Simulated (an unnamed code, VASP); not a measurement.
# Cross-check of ZrC (ZrC strained to the junction's net) between VASP and the unnamed code

One calculation is typed for both programs; each brings its own data sets. How far apart do they land? The cell is generated by rule, not measured, and may not be a known phase. The structure shown is the end of the unnamed-code relaxation below.

Calculated with the unnamed code; plane waves, with VASP 6.6.1 beside it; PBE.

**1. Set-up**

Symmetry: R-3m, No. 166, trigonal system. The conventional cell has a = 3.302 Å, b = 3.302 Å, c = 8.195 Å, α = 90.00°, β = 90.00°, γ = 120.00°. Nearest to Zr lie 6 C at 2.35 Å. Nearest to C lie 6 Zr at 2.35 Å. Farther neighbours are not listed.

Coordinates:

```cif
data_structure
_symmetry_space_group_name_H-M 'P 1'
_symmetry_Int_Tables_number 1
_cell_length_a 3.3020
_cell_length_b 3.3020
_cell_length_c 8.1948
_cell_angle_alpha 90.000
_cell_angle_beta 90.000
_cell_angle_gamma 120.000
_cell_volume 77.38
loop_
_atom_site_label
_atom_site_type_symbol
_atom_site_fract_x
_atom_site_fract_y
_atom_site_fract_z
_atom_site_occupancy
Zr1 Zr 0.00000 0.00000 0.00000 1
Zr2 Zr 0.66667 0.33333 0.33333 1
Zr3 Zr 0.33333 0.66667 0.66667 1
C4 C 0.33333 0.66667 0.16667 1
C5 C 0.00000 0.00000 0.50000 1
C6 C 0.66667 0.33333 0.83333 1
```

**2. The unnamed code: relaxation, PBE**

The unnamed code runs on its default PAW (the set named soft_2) files.

This run makes the geometry at which the two programs are then compared.

Contents of input.yaml:

```yaml
crystal:
  lattice:
    - [3.302, 0.0, 0.0]
    - [-1.651, 2.8596158833, 0.0]
    - [0.0, 0.0, 8.2067802247]
  atoms:
    - { symbol: Zr, position: [0.0, 0.0, 0.0] }
    - { symbol: C, position: [0.3333333333, 0.6666666667, 0.1666666667] }
    - { symbol: Zr, position: [0.6666666667, 0.3333333333, 0.3333333333] }
    - { symbol: C, position: [0.0, 0.0, 0.5] }
    - { symbol: Zr, position: [0.3333333333, 0.6666666667, 0.6666666667] }
    - { symbol: C, position: [0.6666666667, 0.3333333333, 0.8333333333] }
kpoints:
  mp_grid: { grid: [12, 12, 4] }
scf:
  occupations: { method: fermi_dirac, width: 0.1 }
  max_iter: 150
hamiltonian:
  xc: pbe
relax:
  f_tol: 0.01
  max_steps: 40
  cell: { fix: [a, b, angles] }
```

Run with:

```bash
$ dft run input.yaml --threads 4 --pin off --max-ram 12288MiB --backend cpu --events-out ev --progress --plain --runs-dir out
```

Numbers of over 12 decimals in the logs are rounded to 6 here.

Log:

```text
Engine: dft, aarch64-unknown-linux-gnu
Pseudopotentials: kind: paw
Pseudopotential: Zr, paw, valence charge 12, recommended cutoff 420 eV (normal), Zr.paw
Pseudopotential: C, paw, valence charge 4, recommended cutoff 420 eV (normal), C.paw
Functional definition: PBE
  parameter kappa = 0.804
  parameter beta = 0.066725
  exchange = pbe_x(kappa = kappa, mu = beta*pi^2/3)
  correlation = pbe_c(beta = beta)
Crystal: 6 atoms, lattice volume = 77.492 Å³
Basis set: ecut = 420 eV, 1515 PW (Γ), exchange–correlation on 48×48×120 points (8 copies of the dense FFT grid, shifted against one another)
Bands: 30, of which v1, the nominal top of the filled ones, is band 24 counted from 1 (23 counted from 0)
Symmetry: 36 space group operations
Space group: R-3m (ITA 166), of the structure as read, at distance tolerance 4.3e-5 Å
k-points: 69 of 576
Non-local potential: Zr, projectors of the file, l = 0: 3, l = 1: 2, l = 2: 2, l = 3: 2
Non-local potential: C, projectors of the file, l = 0: 2, l = 1: 2, l = 2: 1
PAW form: soft (Blöchl's): semilocal exchange-correlation on the pseudo side does not see the compensation charge
PAW one-centre angular grid: Zr, 590 points (default); XC on 64 Gauss nodes
PAW one-centre angular grid: C, 110 points (default); XC on 64 Gauss nodes
Initial density: superposition of atomic densities (neutral atoms: chi_scale 0, normalization atom), corrected by the library's trained network
Initial wavefunctions: pseudopotential atomic-orbital guess
Functional: x = pbe(κ = 0.804, μ = 0.219515), c = pbe(β = 0.066725)
SCF iter   1: F=—  HF=-13309.486573 eV  |F-HF|=—  |Δ(HF+E_count)|=         —  Δρ=1.22e-3  dr2=9.50e-4  ethr=1.77e-3  ⟨swp⟩=4.2  Hψ=8037  notcnv=0
preconditioner: auto → Kerker (q_TF=auto, 2.519 Å⁻¹)  [metal: Δε(μ)=0.058 eV  Ē_g=16.640 eV  σ=0.100 eV  W_gap=0.14  n_scr=24 (ndim 8)  ℏωp=27.3 eV  f_vac=0.000  D(μ)=0.89/eV (n_scr^D=2)]
SCF iter   2: F=—  HF=-13309.485007 eV  |F-HF|=—  |Δ(HF+E_count)|=   1.57e-3  Δρ=5.32e-4  dr2=7.27e-5  ethr=1.98e-6  ⟨swp⟩=2.0  Hψ=4249  notcnv=0
SCF iter   3: F=—  HF=-13309.485082 eV  |F-HF|=—  |Δ(HF+E_count)|=   7.52e-5  Δρ=2.23e-4  dr2=1.22e-5  ethr=1.51e-7  ⟨swp⟩=2.0  Hψ=2536  notcnv=0
SCF iter   4: F=—  HF=-13309.485095 eV  |F-HF|=—  |Δ(HF+E_count)|=   1.25e-5  Δρ=2.66e-5  dr2=4.62e-7  ethr=2.53e-8  ⟨swp⟩=2.7  Hψ=3398  notcnv=0
iter 5 did not close the SCF: its close was put off for the readings that it lacked (scf_convergence_deferred on its scf_iter line)
SCF iter   5: F=-13309.485095 eV  HF=-13309.485095 eV  |F-HF|=9.44e-9  |Δ(HF+E_count)|=   1.61e-9  Δρ=8.62e-6  dr2=4.15e-8  ethr=9.62e-10  ⟨swp⟩=2.0  Hψ=2865  notcnv=0
SCF iter   6: F=-13309.485095 eV  HF=-13309.485095 eV  |F-HF|=1.55e-10  |Δ(HF+E_count)|=   1.53e-8  Δρ=1.73e-6  dr2=1.17e-9  ethr=8.64e-11  ⟨swp⟩=2.0  Hψ=6671  notcnv=0
SCF 1 converged in 6 iterations: F = -13309.485095 eV  dr2 = 1.17e-9
  greatest PAW one-centre occupation: 0.996 electrons in one spin orbital (limit 2), on the Zr atom at site 4 (counted from 0), in its partial waves of l = 0
relax step   1: F+E_penalty+E_count = -13309.48509458 eV  Δ(F+E_penalty+E_count) = +0.000e0 eV  max|allowed force component| = 2.352e-26 eV/Å  Δτ_max = 0.0000 Å  P = +2.391 GPa  Ω = 77.492 Å³  fix = [a, b, alpha, beta, gamma]  reactions: a +3.914, b +3.914 GPa  (6 SCF iters, dr2 threshold 1.00e-7 eV, accepted)
[...]
relax step   2: F+E_penalty+E_count = -13309.48506191 eV  Δ(F+E_penalty+E_count) = +3.267e-5 eV  max|allowed force component| = 9.759e-26 eV/Å  Δτ_max = 0.0000 Å  P = +3.311 GPa  Ω = 77.190 Å³  energy of the carried Pulay correction = +3.777e-4 eV  fix = [a, b, alpha, beta, gamma]  (4 SCF iters, dr2 threshold 6.00e-7 eV, rejected (line search))
[...]
relax step   3: F+E_penalty+E_count = -13309.48546870 eV  Δ(F+E_penalty+E_count) = -3.741e-4 eV  max|allowed force component| = 1.102e-27 eV/Å  Δτ_max = 0.0000 Å  P = +2.734 GPa  Ω = 77.379 Å³  energy of the carried Pulay correction = +1.414e-4 eV  fix = [a, b, alpha, beta, gamma]  reactions: a +4.102, b +4.102 GPa  (6 SCF iters, accepted)
[...]
relax step   4: F+E_penalty+E_count = -13309.48530269 eV  Δ(F+E_penalty+E_count) = +1.660e-4 eV  max|allowed force component| = 1.941e-27 eV/Å  Δτ_max = 0.0000 Å  P = +2.731 GPa  Ω = 77.379 Å³  fix = [a, b, alpha, beta, gamma]  reactions: a +4.100, b +4.100 GPa  stress off target by 7.08e-3 GPa on what of the cell is left free  SCF on the basis re-selected at this cell (its energy is not comparable with the rows above)  (3 SCF iters)
basis re-selected at this cell: Δ(F+E_penalty+E_count) = +1.660e-4 eV, ΔP = -0.003 GPa vs the last step (what re-selecting the basis moved, of the pressure what is left beyond the Pulay correction that the steps carried, after the strain that the cell walked since its last selection, with what the two solves' SCF thresholds leave and, on support functions, any second-order correction that the steps lacked; it is no m [...]
SCF converged after 3 iterations
Free energy (F): -13309.485303 eV
Harris-Foulkes:  -13309.485303 eV  (|F-HF|=1.07e-10)
Internal energy: -13309.454808 eV  (E = F + TS)
E sigma→0 (E₀):  -13309.470055 eV
Entropy (-TS):   -0.030495 eV (-5.083 meV/atom)
Fermi energy:    14.990770 eV
--- Per-component energies (eV) ---
  E_band       = -140.620985
  E_kinetic    = 1269.122106
  E_local      = -1774.093831  (includes V_loc(G=0)·N_el)
  E_nonlocal   = 313.344145
  E_hartree    = 533.185851
  E_xc         = -634.785187
  E_vxc        = -758.980547  (∫ρ·V_xc dr)
  E_paw        = -9156.117326  (= ΣΔE_a)
  E_vpaw       = -256.384667  (= ΣTr[D̂ρ^β])
  E_aug_tail   = 0.000099  (compensation charges beyond the density's cutoff)
  E_ewald      = -3860.110664
  E_smearing   = -0.030495  (= −TS)
  E_closure    = -0.000000  (closes the sum)
  Σ components = -13309.485303   (vs F -13309.485303, Δ=0.00e0)
--- Forces (eV/Å), atoms counted from 1 ---
  atom   1  Zr     0.00000000     0.00000000     0.00000000
  atom   2  C      0.00000000    -0.00000000     0.00000000
  atom   3  Zr    -0.00000000     0.00000000    -0.00000000
  atom   4  C      0.00000000    -0.00000000     0.00000000
  atom   5  Zr    -0.00000000     0.00000000     0.00000000
  atom   6  C      0.00000000     0.00000000     0.00000000
  max |Σ_I F_I| component: 1.34e-27 eV/Å
--- Stress (GPa, compression-positive) ---
        4.100007      -0.000000      -0.000000
       -0.000000       4.100007       0.000000
        0.000000       0.000000      -0.007084
  P = ⅓ Tr σ = 2.7310 GPa (27.310 kbar)
--- Relaxed structure (3 steps of the walk, 2 accepted, 1 SCFs on fresh bases) ---
  F+E_penalty+E_count = -13309.48530269 eV   max|allowed force component| = 1.941e-27 eV/Å   (the final SCF, on the basis selected at the relaxed cell)
  cell:  # Å, volume = 77.3789 Å³
    - [3.302000, 0, 0]
    - [-1.651000, 2.859616, 0]
    - [0, 0, 8.194787]
  atoms:
    - { symbol: Zr, position: [0, 0, 0] }
    - { symbol: C, position: [0.333333, 0.666667, 0.166667] }
    - { symbol: Zr, position: [0.666667, 0.333333, 0.333333] }
    - { symbol: C, position: [0, 0, 0.5] }
    - { symbol: Zr, position: [0.333333, 0.666667, 0.666667] }
    - { symbol: C, position: [0.666667, 0.333333, 0.833333] }
```

Wall time 6.2 s (4 threads of Arm Neoverse V2, shared host); peak memory 0.46 GiB.

In the SCF lines HF is the Harris–Foulkes energy and dr2 the Hartree energy of the density residual, in eV; the loop may stop once dr2 is under the threshold and the program's other checks hold. Hψ counts applications of the Hamiltonian.

**3. VASP: single point, PBE**

The same cell, functional, mesh and smearing now go to VASP, with its own data sets.

Lines of VASP's logs that name or quote its potential files are left out.

Contents of INCAR:

```
SYSTEM = ZrC
PREC = Accurate
ENCUT = 600
EDIFF = 1E-06
NELM = 120
ISMEAR = -1
SIGMA = 0.1
LREAL = .FALSE.
ALGO = Normal
GGA = PE
NBANDS = 30
LASPH = .TRUE.
LORBIT = 11
LWAVE = .FALSE.
LCHARG = .FALSE.
ISIF = 2
GGA_COMPAT = .FALSE.
KPAR = 2
```

Contents of POSCAR:

```
ZrC
1.0
    3.3020000000      0.0000000000      0.0000000000
   -1.6510000000      2.8596158833      0.0000000000
    0.0000000000      0.0000000000      8.1947869593
Zr C
3 3
Direct
    0.0000000000      0.0000000000      0.0000000000
    0.6666666667      0.3333333333      0.3333333333
    0.3333333333      0.6666666667      0.6666666667
    0.3333333333      0.6666666667      0.1666666667
    0.0000000000      0.0000000000      0.5000000000
    0.6666666667      0.3333333333      0.8333333333
```

Contents of KPOINTS:

```
Automatic mesh
0
Gamma
12 12 4
0 0 0
```

The projector-augmented-wave data sets are Zr_sv and C (PBE family, release 64).

Run with:

```bash
$ mpirun -np 2 vasp_std
```

Log:

```text
[banner, memory and clock lines left out]
running    2 mpi-ranks, on    1 nodes
 distrk:  each k-point on    1 cores,    2 groups
 distr:  one band on    1 cores,    1 groups

 POSCAR found type information on POSCAR ZrC
 POSCAR found :  2 types and       6 ions
 LDA part: xc-table for (Slater+PW92), standard interpolation
 POSCAR, INCAR and KPOINTS ok, starting setup
 FFT: planning ... GRIDC
 FFT: planning ... GRID_SOFT
 FFT: planning ... GRID
 WAVECAR not read
 entering main loop
       N       E                     dE             d eps       ncg     rms          rms(c)
DAV:   1     0.467002574881E+03    0.46700E+03   -0.28114E+04  4140   0.180E+03
DAV:   2    -0.259433583306E+02   -0.49295E+03   -0.47412E+03  4802   0.463E+02
DAV:   3    -0.664810875222E+02   -0.40538E+02   -0.39227E+02  6766   0.107E+02
DAV:   4    -0.686891802697E+02   -0.22081E+01   -0.22056E+01  6008   0.224E+01
DAV:   5    -0.687508707982E+02   -0.61691E-01   -0.61685E-01  5818   0.376E+00    0.358E+01
DAV:   6    -0.585794144138E+02    0.10171E+02   -0.65663E+01  4720   0.341E+01    0.148E+01
DAV:   7    -0.583837637292E+02    0.19565E+00   -0.47434E+00  6182   0.936E+00    0.876E+00
DAV:   8    -0.583921169083E+02   -0.83532E-02   -0.31201E-01  5354   0.327E+00    0.889E-01
DAV:   9    -0.583846933786E+02    0.74235E-02   -0.10285E-01  5656   0.116E+00    0.558E-01
DAV:  10    -0.583846344785E+02    0.58900E-04   -0.10870E-02  5266   0.710E-01    0.209E-01
DAV:  11    -0.583846562729E+02   -0.21794E-04   -0.48343E-04  6056   0.141E-01    0.627E-02
DAV:  12    -0.583846412003E+02    0.15073E-04   -0.45072E-05  5082   0.538E-02    0.155E-02
DAV:  13    -0.583846431229E+02   -0.19226E-05   -0.80898E-06  5458   0.197E-02    0.131E-03
DAV:  14    -0.583846429367E+02    0.18615E-06   -0.22758E-07  3204   0.326E-03
   1 F= -.58384643E+02 E0= -.58369383E+02  d E =-.305196E-01
```

Parts of OUTCAR (step 3):

```text
ion  position               nearest neighbor table
   1  0.000  0.000  0.000-   4 2.35   6 2.35   6 2.35   4 2.35   6 2.35   4 2.35   2 3.33   3 3.33
                             3 3.33   2 3.33   2 3.33   3 3.33
   2  0.667  0.333  0.333-   4 2.35   4 2.35   4 2.35   5 2.35   5 2.35   5 2.35   1 3.33   1 3.33
                             1 3.33   3 3.33   3 3.33   3 3.33
   3  0.333  0.667  0.667-   6 2.35   6 2.35   6 2.35   5 2.35   5 2.35   5 2.35   1 3.33   1 3.33
                             1 3.33   2 3.33   2 3.33   2 3.33
   4  0.333  0.667  0.167-   2 2.35   2 2.35   2 2.35   1 2.35   1 2.35   1 2.35
   5  0.000  0.000  0.500-   2 2.35   3 2.35   2 2.35   3 2.35   2 2.35   3 2.35
   6  0.667  0.333  0.833-   3 2.35   3 2.35   3 2.35   1 2.35   1 2.35   1 2.35

  LATTYP: Found a hexagonal cell.
 ALAT       =     3.3020000000
 C/A-ratio  =     2.4817646757

 Subroutine GETGRP returns: Found 12 space group operations
 (whereof 12 operations were pure point group operations)

The static configuration has the point symmetry D_3d.

 Found     69 irreducible k-points:

   k-points           NKPTS =     69   k-points in BZ     NKDIM =     69   number of bands    NBANDS=     30

   dimension x,y,z NGX =    28 NGY =   28 NGZ =   70
   dimension x,y,z NGXF=    56 NGYF=   56 NGZF=  140

   ENCUT  =  600.0 eV  44.10 Ry    6.64 a.u.   6.59  6.59 16.37*2*pi/ulx,y,z

   NELECT =      48.0000    total number of electrons

 k-points in reciprocal lattice and weights: Automatic mesh
   0.00000000  0.00000000  0.00000000       0.002
   0.08333333  0.00000000  0.00000000       0.010
   0.16666667  0.00000000  0.00000000       0.010
   0.25000000  0.00000000  0.00000000       0.010
   0.33333333  0.00000000  0.00000000       0.010
   0.41666667  0.00000000  0.00000000       0.010
   0.50000000  0.00000000  0.00000000       0.005
   0.08333333  0.08333333  0.00000000       0.010
   0.16666667  0.08333333  0.00000000       0.021
[...]
0.33333333  0.25000000  0.50000000       0.021
   0.33333333  0.33333333  0.50000000       0.003

 average (electrostatic) potential at core
       1 -73.1584       2 -73.1584       3 -73.1584       4 -43.9717       5 -43.9716
       6 -43.9717

 E-fermi :   9.7031

 k-point     1 :       0.0000    0.0000    0.0000
  band No.  band energies     occupation
    ...
     17       5.7088      2.00000
     18       7.3302      2.00000
     19       7.3302      2.00000
     20       7.3302      2.00000
     21       7.3302      2.00000
     22      10.5699      0.00034
     23      10.6528      0.00015
     24      10.6528      0.00015
     25      10.6723      0.00012
     26      10.8384      0.00002
    ...

 k-point     2 :       0.0833    0.0000    0.0000
  band No.  band energies     occupation
    ...
     18       7.2088      2.00000
     19       7.2505      2.00000
     20       7.5196      2.00000
     21       7.5901      2.00000
     22       9.6226      1.38201
     23       9.8391      0.40841
     24       9.9851      0.11247
     25      10.7898      0.00004
     26      11.3094      0.00000
     27      11.4783      0.00000
    ...

 k-point     3 :       0.1667    0.0000    0.0000
  band No.  band energies     occupation
    ...
     20       7.5526      2.00000
     21       8.0060      2.00000
     22       8.2617      2.00000
     23       8.9086      1.99929
     24       9.1998      1.98704
     25      10.9310      0.00001
     26      11.2220      0.00000
     27      11.8858      0.00000
     28      12.1307      0.00000
     29      12.6402      0.00000
    ...

  Total        2.0655475      2.0655475      0.0839497      0.0000000      0.0000000      0.0000000
  in kB       42.7684331     42.7684331      1.7382293      0.0000000      0.0000000      0.0000000
  external PRESSURE =      29.0916985 kB  Pullay stress =       0.0000000 kB

  energy-cutoff  :      600.00
  volume of cell :       77.38
      direct lattice vectors                 reciprocal lattice vectors
     3.302000000  0.000000000  0.000000000     0.302846760  0.174848658  0.000000000
    -1.651000000  2.859615883  0.000000000     0.000000000  0.349697316  0.000000000
     0.000000000  0.000000000  8.194786959     0.000000000  0.000000000  0.122028798

 POSITION                                       TOTAL-FORCE (eV/Angst)
 -----------------------------------------------------------------------------------
      0.00000      0.00000      0.00000        -0.000000     -0.000000     -0.000000
      1.65100      0.95321      2.73160        -0.000000     -0.000000     -0.000000
     -0.00000      1.90641      5.46319         0.000000      0.000000     -0.000000
     -0.00000      1.90641      1.36580        -0.000000      0.000000      0.000000
      0.00000      0.00000      4.09739         0.000000     -0.000000     -0.000000
      1.65100      0.95321      6.82899        -0.000000     -0.000000     -0.000000
 -----------------------------------------------------------------------------------
    total drift:                               -0.000000      0.000000      0.000000

  FREE ENERGIE OF THE ION-ELECTRON SYSTEM (eV)
  ---------------------------------------------------
  free  energy   TOTEN  =       -58.3846429367 eV

  energy  without entropy=      -58.3541233522  energy(sigma->0) =      -58.36938314

 total charge
# of ion       s       p       d       tot
------------------------------------------
    1        2.176   6.045   1.635   9.856
    2        2.176   6.045   1.635   9.856
    3        2.176   6.045   1.635   9.856
    4        0.885   1.479   0.000   2.364
    5        0.885   1.479   0.000   2.364
    6        0.885   1.479   0.000   2.364
--------------------------------------------------
tot          9.184  22.571   4.906  36.661

[... 3 further parts left out ...]
```

The run ends at a pressure of 2.91 GPa.

**4. Differences**

Known differences besides the potentials themselves: the cutoff is 420 eV in the unnamed code and 600 eV in VASP; the unnamed code's pressure holds a Pulay correction, VASP's none. Total energies have different zeros and are not compared.

Both answers:

```csv
quantity,unnamed code,VASP,difference
pressure (GPa),2.73,2.91,-0.18
```

**5. Outcome**

```yaml
difference_in_pressure_single_point_pbe: -0.18 GPa
```

In words: The difference in pressure is -0.18 GPa (single point, PBE), within the 1 GPa picked in this series as the mark of a large difference. How closely two codes agree says nothing of how well the functional describes the real material.

[Lines on the potential files, build, host, timing and source positions are cut from VASP's logs without a mark.]

[Logs are printed without paths, hosts, clocks, repeated set-up lines and the standing remarks that a program may print on its own settings, such as how far it seeks lower states.]

[Hosts, paths, dates, database ids (printed as entryN), source tags and the programs' standing remarks are cut or masked in the printed files.]

[VASP runs that did not converge can be left out without a line of their own.]
